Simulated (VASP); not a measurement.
All values below come from PBE GGA, VASP's PBE PAW potentials (set 64) (plane waves; VASP).

VASP input:

File KPOINTS:
```
Regular mesh
0
G
 11 8 1
```

INCAR:
```
LMAXMIX  =  4   # l cut-off of mixed one-centre charges
DIPOL  =  0.5 0.5 0.5
LWAVE  =  .FALSE.
PREC  =  Normal
LDIPOL  =  .TRUE.
NELMIN  =  4
IDIPOL  =  3
ISMEAR  =  1
ENCUT  =  400
SYSTEM  =  Cu(110) slab
LREAL  =  .FALSE.   # projection in real space or not
EDIFF  =  1E-6   # SCF stop (eV)
LCHARG  =  .FALSE.
SIGMA  =  0.1
ALGO  =  Normal
LASPH  =  .TRUE.
GGA  =  PE   # PBE
NELM  =  100   # most electronic steps
LVHAR  =  .TRUE.
LORBIT  =  11   # lm-projected
```

POSCAR:
```
Cu(110) slab
1
    2.5678602358     0.0000000000     0.0000000000
    0.0000000000     3.6315034547     0.0000000000
    0.0000000000     0.0000000000    30.4965139673
Cu
12
Direct
  0.0000000000   0.0000000000   0.2704840627
  0.5000000000   0.5000000000   0.3086080795
  0.0000000000   0.0000000000   0.3524731499
  0.5000000000   0.5000000000   0.3942453929
  0.0000000000   0.0000000000   0.4368963114
  0.5000000000   0.5000000000   0.4786739093
  0.0000000000   0.0000000000   0.5213260907
  0.5000000000   0.5000000000   0.5631036886
  0.0000000000   0.0000000000   0.6057546071
  0.5000000000   0.5000000000   0.6475268501
  0.0000000000   0.0000000000   0.6913919205
  0.5000000000   0.5000000000   0.7295159373
```

POTCAR, in this order: Cu (PBE.64 set). Program: vasp_std. Read from the step before: WAVECAR.

What VASP printed:

**OSZICAR**
```
       N       E                     dE             d eps       ncg     rms          rms(c)
DAV:   1    -0.429825023872E+02   -0.42983E+02   -0.72187E-03  8157   0.265E+00    0.156E-01
DAV:   2    -0.429900054365E+02   -0.75030E-02   -0.75126E-02  5807   0.937E+00    0.472E-01
DAV:   3    -0.429808436150E+02    0.91618E-02   -0.32712E-02  5818   0.625E+00    0.370E-02
DAV:   4    -0.429808691210E+02   -0.25506E-04   -0.41547E-04  5983   0.482E-01    0.143E-02
DAV:   5    -0.429808743291E+02   -0.52081E-05   -0.13761E-04  5894   0.219E-01    0.690E-03
DAV:   6    -0.429808778424E+02   -0.35134E-05   -0.39699E-05  5011   0.690E-02    0.269E-03
DAV:   7    -0.429808780316E+02   -0.18922E-06   -0.12631E-06  2882   0.182E-02
   1 F= -.42980878E+02 E0= -.42981702E+02  d E =0.247216E-02
```

OUTCAR:
```
------------------------ aborting loop because EDIFF is reached ----------------------------------------
  FORCE on cell =-STRESS in cart. coord.  units (eV):
  Direction    XX          YY          ZZ          XY          YZ          ZX
  --------------------------------------------------------------------------------------
  Total       -2.6498237     -2.1882780     -0.6052864      0.0000000      0.0000000      0.0000000
  in kB      -14.9286151    -12.3283525     -3.4100710      0.0000000      0.0000000      0.0000000
  external PRESSURE =     -10.2223462 kB  Pullay stress =       0.0000000 kB
  volume of cell :      284.39
      direct lattice vectors                 reciprocal lattice vectors
     2.567860236  0.000000000  0.000000000     0.389429294  0.000000000  0.000000000
     0.000000000  3.631503455  0.000000000     0.000000000  0.275368043  0.000000000
     0.000000000  0.000000000 30.496513967     0.000000000  0.000000000  0.032790633
 POSITION                                       TOTAL-FORCE (eV/Angst)
 -----------------------------------------------------------------------------------
      0.00000      0.00000      8.24882         0.000000      0.000000      0.002413
      1.28393      1.81575      9.41147         0.000000      0.000000      0.007396
      0.00000      0.00000     10.74920         0.000000      0.000000     -0.005881
      1.28393      1.81575     12.02311         0.000000      0.000000     -0.026547
      0.00000      0.00000     13.32381         0.000000      0.000000     -0.015707
      1.28393      1.81575     14.59789         0.000000      0.000000     -0.009378
      0.00000      0.00000     15.89863         0.000000      0.000000      0.009378
      1.28393      1.81575     17.17270         0.000000      0.000000      0.015707
      0.00000      0.00000     18.47340         0.000000      0.000000      0.026547
      1.28393      1.81575     19.74731         0.000000      0.000000      0.005881
      0.00000      0.00000     21.08504         0.000000      0.000000     -0.007396
      1.28393      1.81575     22.24769         0.000000      0.000000     -0.002413
 -----------------------------------------------------------------------------------
    total drift:                                0.000000      0.000000     -0.000000
  FREE ENERGIE OF THE ION-ELECTRON SYSTEM (eV)
  ---------------------------------------------------
  free  energy   TOTEN  =       -42.9808780316 eV

  energy  without entropy=      -42.9833501879  energy(sigma->0) =      -42.98170208

 total charge

# of ion       s       p       d       tot
------------------------------------------
    1        0.449   0.238   9.218   9.906
    2        0.446   0.354   9.170   9.969
    3        0.439   0.366   9.178   9.982
    4        0.441   0.369   9.169   9.979
    5        0.443   0.369   9.172   9.984
    6        0.443   0.370   9.170   9.984
    7        0.443   0.370   9.170   9.984
    8        0.443   0.369   9.172   9.984
    9        0.441   0.369   9.169   9.979
   10        0.439   0.366   9.178   9.982
   11        0.446   0.354   9.170   9.969
   12        0.449   0.238   9.218   9.906
--------------------------------------------------
tot          5.321   4.133 110.154 119.608
```
(Selected blocks of OUTCAR.)

**OUTCAR**
```
 val. band max:        1.6034426958   @ k =   0.0909   0.5000   0.0000

 cond. band min:       1.6277299159   @ k =   0.1818   0.0000   0.0000


 Fermi energy:         1.6203362158

 k-point     1 :       0.0000    0.0000    0.0000
  band No.  band energies     occupation
      1      -7.5161      2.00000
      2      -7.0577      2.00000
      3      -6.3572      2.00000
      4      -5.4428      2.00000
      5      -4.3887      2.00000
      6      -3.3682      2.00000
      7      -3.1454      2.00000
      8      -2.9395      2.00000
      9      -2.7274      2.00000
     10      -2.6727      2.00000
     11      -2.6446      2.00000
     12      -2.5541      2.00000
     13      -2.4470      2.00000
     14      -2.4152      2.00000
     15      -2.1895      2.00000
     16      -2.0017      2.00000
     17      -1.8697      2.00000
     18      -1.8594      2.00000
     19      -1.8535      2.00000
     20      -1.7273      2.00000
     21      -1.7032      2.00000
     22      -1.7030      2.00000
     23      -1.5597      2.00000
     24      -1.5133      2.00000
     25      -1.4716      2.00000
     26      -1.4136      2.00000
     27      -1.3852      2.00000
     28      -1.3782      2.00000
     29      -1.3148      2.00000
     30      -1.2954      2.00000
     31      -1.2834      2.00000
     32      -1.2662      2.00000
     33      -1.1503      2.00000
     34      -1.0206      2.00000
     35      -1.0186      2.00000
     36      -1.0185      2.00000
     37      -0.9977      2.00000
     38      -0.9122      2.00000
     39      -0.9113      2.00000
     40      -0.8303      2.00000
     41      -0.8110      2.00000
     42      -0.7970      2.00000
     43      -0.6925      2.00000
     44      -0.6769      2.00000
     45      -0.6492      2.00000
     46      -0.6476      2.00000
     47      -0.6006      2.00000
     48      -0.5962      2.00000
     49      -0.5346      2.00000
     50      -0.5010      2.00000
     51      -0.4476      2.00000
...
```

The cell is a thin slab with vacuum, built from Cu (fcc): (110) face.
